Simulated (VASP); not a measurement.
Level of theory: PBE GGA, VASP's PBE PAW potentials (set 64) (plane waves; VASP).

VASP input:

### INCAR
```
SYSTEM = Eu
PREC = Accurate
ENCUT = 480
EDIFF = 1E-7
NELM = 100
ALGO = Normal
LREAL = .FALSE.
LASPH = .TRUE.
ISMEAR = 1
SIGMA = 0.1
GGA = PE
LMAXMIX = 6
LWAVE = .FALSE.
LCHARG = .FALSE.
ISIF = 2
```

File KPOINTS:
```
Automatic mesh
0
Gamma
10 10 10
0 0 0
```

### POSCAR
```
Eu
1
   -2.2276439632     2.2499204028     2.2499204028
    2.2276439632    -2.2053675236     2.2053675236
    2.2276439632     2.2053675236    -2.2053675236
Eu
1
Direct
  0.0000000000   0.0000000000   0.0000000000
```

POTCAR, in this order: Eu_2 (PBE.64 set). Program: vasp_std.

The 4f electrons are frozen in the core of the lanthanide potential, so 4f levels, which can set the real gap, and their magnetism are missing.

Problem. Estimate the energy per atom (σ→0), band gap (on the k-mesh).

Solution. 
```
Property                                                    Result
------------------------  ----------------------------------------
energy per atom (σ→0)                               -1.859 eV/atom
band gap (on the k-mesh)  none (metal, semimetal or under 0.01 eV)
```

**OSZICAR**
```
...
DAV:   5    -0.183909189808E+01   -0.50655E-05   -0.50654E-05  3624   0.548E-02    0.686E+00
DAV:   6    -0.185198917036E+01   -0.12897E-01   -0.15296E-03  4392   0.434E-01    0.409E+00
DAV:   7    -0.185936997876E+01   -0.73808E-02   -0.36924E-03  4072   0.636E-01    0.567E-02
DAV:   8    -0.185939304061E+01   -0.23062E-04   -0.11471E-04  4600   0.903E-02    0.178E-02
DAV:   9    -0.185939870561E+01   -0.56650E-05   -0.79116E-06  4376   0.239E-02    0.576E-03
DAV:  10    -0.185939852443E+01    0.18118E-06   -0.13820E-06  4168   0.919E-03    0.155E-03
DAV:  11    -0.185939860582E+01   -0.81385E-07   -0.25631E-08  2304   0.144E-03
   1 F= -.18593986E+01 E0= -.18594521E+01  d E =0.160477E-03
```

The compound is Eu in the bcc structure. This cell was strained or had an atom moved on purpose.
